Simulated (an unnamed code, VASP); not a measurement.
## Al2SnSeS3 (1T-SnS2 under Al2SSe, AA) in two plane-wave programs

Aim: how closely do two programs agree when they are given the same cell, functional and k mesh? The cell is taken from a series of runs on this material, whose earlier steps may have relaxed, scaled, displaced or heated it; both programs get it as it stands.

Method: plane waves, with VASP 6.6.1 beside it; PBE with D3(BJ), in the unnamed code.

### Step 1. Set-up

The cell holds 7 atoms: 3 S, 1 Sn, 1 Se and 2 Al. Its edges and angles: a = 3.648 Å, b = 3.648 Å, c = 29.478 Å, α = 90.0°, β = 90.0°, γ = 120.0°. Vacuum lies along c.

### Step 2. VASP: single point, PBE with D3(BJ)

With cell and atoms fixed, the geometry can't cause a difference; cores, projectors, grids and the points listed under the comparison can.

Lines of VASP's logs that name or quote its potential files are left out.

The input, INCAR:

```
SYSTEM = Al2SnSeS3
PREC = Accurate
ENCUT = 400
EDIFF = 1E-06
NELM = 120
ISMEAR = -1
SIGMA = 0.05
LREAL = .FALSE.
ALGO = Normal
GGA = PE
IVDW = 12
NBANDS = 29
LORBIT = 11
LWAVE = .FALSE.
LCHARG = .FALSE.
ISIF = 2
LDIPOL = .TRUE.
IDIPOL = 3
DIPOL = 0.5 0.5 0.505
LVHAR = .TRUE.
LASPH = .TRUE.
GGA_COMPAT = .FALSE.
EFERMI = MIDGAP
NELMDL = -8
KPAR = 2
```

The input, POSCAR:

```
Al2SnSeS3
1.0
    3.6480057256      0.0000000000      0.0000000000
   -1.8240028628      3.1592656316      0.0000000000
    0.0000000000      0.0000000000     29.4775822458
S Sn Se Al
3 1 1 2
Direct
    0.6666666667      0.3333333333      0.3053167633
    0.3333333333      0.6666666667      0.4063897718
    0.3333333333      0.6666666667      0.6946832367
    0.0000000000      0.0000000000      0.3558523078
    0.3333333333      0.6666666667      0.5315649655
    0.0000000000      0.0000000000      0.5727289075
    0.0000000000      0.0000000000      0.6598770320
```

The input, KPOINTS:

```
Automatic mesh
0
Gamma
18 18 1
0 0 0
```

The projector-augmented-wave data sets are S, Sn_d, Se and Al (PBE family, release 64).

Launch:

```console
> mpirun -np 2 vasp_std
```

Numbers of over 12 decimals in the logs are rounded to 6 here.

Output:

```text
[banner, memory and clock lines left out]
running    2 mpi-ranks, on    1 nodes
 distrk:  each k-point on    1 cores,    2 groups
 distr:  one band on    1 cores,    1 groups

 POSCAR found type information on POSCAR S SnSeAl
 POSCAR found :  4 types and       7 ions
 LDA part: xc-table for (Slater+PW92), standard interpolation
 POSCAR, INCAR and KPOINTS ok, starting setup
 FFT: planning ... GRIDC
 FFT: planning ... GRID_SOFT
 FFT: planning ... GRID
 WAVECAR not read
 entering main loop
       N       E                     dE             d eps       ncg     rms          rms(c)
DAV:   1     0.296292103425E+03    0.29629E+03   -0.15831E+04  2394   0.105E+03
DAV:   2     0.744508724845E+01   -0.28885E+03   -0.27952E+03  2705   0.240E+02
DAV:   3    -0.307753859078E+02   -0.38220E+02   -0.37908E+02  2665   0.104E+02
DAV:   4    -0.323236967905E+02   -0.15483E+01   -0.15434E+01  2844   0.235E+01
DAV:   5    -0.323715540675E+02   -0.47857E-01   -0.47840E-01  3073   0.404E+00
DAV:   6    -0.323731064273E+02   -0.15524E-02   -0.15523E-02  3122   0.664E-01
DAV:   7    -0.323731690392E+02   -0.62612E-04   -0.62611E-04  3278   0.116E-01
DAV:   8    -0.323731697635E+02   -0.72431E-06   -0.72434E-06  3010   0.139E-02    0.112E+01
DAV:   9    -0.315229525281E+02    0.85022E+00   -0.17514E+00  2856   0.949E+00    0.780E+00
DAV:  10    -0.314508802757E+02    0.72072E-01   -0.97732E-01  2808   0.487E+00    0.136E+00
DAV:  11    -0.314301746299E+02    0.20706E-01   -0.13684E-01  2981   0.253E+00    0.920E-01
DAV:  12    -0.314307760245E+02   -0.60139E-03   -0.96898E-03  2540   0.547E-01    0.281E-01
DAV:  13    -0.314306226248E+02    0.15340E-03   -0.15533E-03  3109   0.256E-01    0.218E-01
DAV:  14    -0.314306561000E+02   -0.33475E-04   -0.79902E-04  2620   0.159E-01    0.604E-02
[...]
DAV:  21    -0.314308900129E+02   -0.19836E-04   -0.18294E-06  2208   0.528E-03    0.277E-03
DAV:  22    -0.314309093702E+02   -0.19357E-04   -0.98386E-07  1927   0.504E-03    0.152E-03
DAV:  23    -0.314309157677E+02   -0.63975E-05   -0.47583E-07  1908   0.311E-03    0.133E-03
DAV:  24    -0.314309198554E+02   -0.40877E-05   -0.21458E-07  1802   0.237E-03    0.814E-04
DAV:  25    -0.314309218545E+02   -0.19991E-05   -0.97613E-08  1686   0.141E-03    0.346E-04
DAV:  26    -0.314309231782E+02   -0.13237E-05   -0.29260E-08  1558   0.838E-04    0.384E-04
DAV:  27    -0.314309244179E+02   -0.12397E-05   -0.20383E-08  1592   0.662E-04    0.148E-04
DAV:  28    -0.314309250984E+02   -0.68057E-06   -0.13186E-08  1546   0.391E-04
   1 F= -.33157789E+02 E0= -.33157772E+02  d E =-.333453E-04
```

From OUTCAR (step 2):

```text
ion  position               nearest neighbor table
   1  0.667  0.333  0.305-   4 2.58   4 2.58   4 2.58
   2  0.333  0.667  0.406-   4 2.58   4 2.58   4 2.58
   3  0.333  0.667  0.695-   7 2.34   7 2.34   7 2.34
   4  0.000  0.000  0.356-   1 2.58   1 2.58   1 2.58   2 2.58   2 2.58   2 2.58
   5  0.333  0.667  0.532-   6 2.43   6 2.43   6 2.43
   6  0.000  0.000  0.573-   5 2.43   5 2.43   5 2.43   7 2.57
   7  0.000  0.000  0.660-   3 2.34   3 2.34   3 2.34   6 2.57

  LATTYP: Found a hexagonal cell.
 ALAT       =     3.6480057256
 C/A-ratio  =     8.0804649069

 Subroutine GETGRP returns: Found  6 space group operations
 (whereof  6 operations were pure point group operations)

The static configuration has the point symmetry C_3v.

 Found     37 irreducible k-points:

   k-points           NKPTS =     37   k-points in BZ     NKDIM =     37   number of bands    NBANDS=     29

   dimension x,y,z NGX =    24 NGY =   24 NGZ =  192
   dimension x,y,z NGXF=    48 NGYF=   48 NGZF=  384

   ENCUT  =  400.0 eV  29.40 Ry    5.42 a.u.   5.95  5.95 48.07*2*pi/ulx,y,z

   NELECT =      44.0000    total number of electrons

 k-points in reciprocal lattice and weights: Automatic mesh
   0.00000000  0.00000000  0.00000000       0.003
   0.05555556 -0.00000000  0.00000000       0.019
   0.11111111 -0.00000000  0.00000000       0.019
   0.16666667 -0.00000000  0.00000000       0.019
   0.22222222  0.00000000  0.00000000       0.019
   0.27777778  0.00000000  0.00000000       0.019
   0.33333333 -0.00000000  0.00000000       0.019
   0.38888889 -0.00000000  0.00000000       0.019
   0.44444444  0.00000000  0.00000000       0.019
[...]
0.33333333  0.27777778  0.00000000       0.037
   0.33333333  0.33333333  0.00000000       0.006

 dipolmoment           0.000000      0.000000      0.001287 electrons x Angstroem

 average (electrostatic) potential at core
       1 -92.2425       2 -92.2549       3 -92.1154       4-108.3110       5 -58.4628
       6 -80.7714       7 -81.1062

 E-fermi :  -0.7400

 k-point     1 :       0.0000    0.0000    0.0000
  band No.  band energies     occupation
    ...
     18      -2.0306      2.00000
     19      -2.0306      2.00000
     20      -1.5153      2.00000
     21      -1.5153      2.00000
     22      -1.4019      2.00000
     23       0.5841      0.00000
     24       1.9420      0.00000
     25       1.9901      0.00000
     26       2.8889      0.00000
     27       3.5554      0.00000
    ...

 k-point     2 :       0.0556   -0.0000    0.0000
  band No.  band energies     occupation
    ...
     18      -2.1695      2.00000
     19      -1.9915      2.00000
     20      -1.7810      2.00000
     21      -1.5660      2.00000
     22      -1.3456      1.99999
     23       0.7315      0.00000
     24       2.1409      0.00000
     25       2.1715      0.00000
     26       3.0971      0.00000
     27       3.4780      0.00000
    ...

 k-point     3 :       0.1111   -0.0000    0.0000
  band No.  band energies     occupation
    ...
     18      -2.5602      2.00000
     19      -2.3507      2.00000
     20      -1.9527      2.00000
     21      -1.7042      2.00000
     22      -1.2774      1.99996
     23       0.9905      0.00000
     24       2.5153      0.00000
     25       2.5866      0.00000
     26       3.2762      0.00000
     27       3.4587      0.00000
    ...

 Edisp (eV)   -1.72686

  Total      -0.08964    -0.08964    -0.06253     0.00000     0.00000     0.00000
  in kB      -0.42275    -0.42275    -0.29488     0.00000     0.00000     0.00000
  external pressure =       -0.38 kB  Pullay stress =        0.00 kB

  energy-cutoff  :      400.00
  volume of cell :      339.73
      direct lattice vectors                 reciprocal lattice vectors
     3.648005726  0.000000000  0.000000000     0.274122377  0.158264628  0.000000000
    -1.824002863  3.159265632  0.000000000     0.000000000  0.316529256  0.000000000
     0.000000000  0.000000000 29.477582246     0.000000000  0.000000000  0.033924085

 POSITION                                       TOTAL-FORCE (eV/Angst)
 -----------------------------------------------------------------------------------
      1.82400      1.05309      9.00000        -0.000000     -0.000000      0.004009
     -0.00000      2.10618     11.97939         0.000000      0.000000     -0.004971
     -0.00000      2.10618     20.47758        -0.000000      0.000000     -0.009920
      0.00000      0.00000     10.48967        -0.000000      0.000000     -0.000032
     -0.00000      2.10618     15.66925         0.000000     -0.000000     -0.004777
      0.00000      0.00000     16.88266        -0.000000      0.000000      0.005591
      0.00000      0.00000     19.45158        -0.000000      0.000000      0.010099
 -----------------------------------------------------------------------------------
    total drift:                                0.000000     -0.000001      0.000547

  FREE ENERGIE OF THE ION-ELECTRON SYSTEM (eV)
  ---------------------------------------------------
  free  energy   TOTEN  =       -33.1577887944 eV

  energy  without entropy=      -33.1577554492  energy(sigma->0) =      -33.15777212

 vacuum level on the upper side and lower side of the slab         4.796         4.776

 total charge
# of ion       s       p       d       tot
------------------------------------------
    1        1.365   2.335   0.000   3.699
    2        1.366   2.335   0.000   3.701
    3        1.333   2.432   0.000   3.765
    4        1.019   1.034  10.142  12.194
    5        1.461   2.437   0.032   3.930
    6        0.414   0.364   0.000   0.778
    7        0.403   0.351   0.000   0.754
--------------------------------------------------
tot          7.360  11.287  10.174  28.822

[... 3 further parts left out ...]
```

[end of part 1 of 2]

[Lines on the potential files, build, host, timing and source positions are cut from VASP's logs without a mark.]

[Logs are printed without paths, hosts, clocks, repeated set-up lines and the standing remarks that a program may print on its own settings, such as how far it seeks lower states.]

[Hosts, paths, dates, database ids (printed as entryN), source tags and the programs' standing remarks are cut or masked in the printed files.]

[VASP runs that did not converge can be left out without a line of their own.]
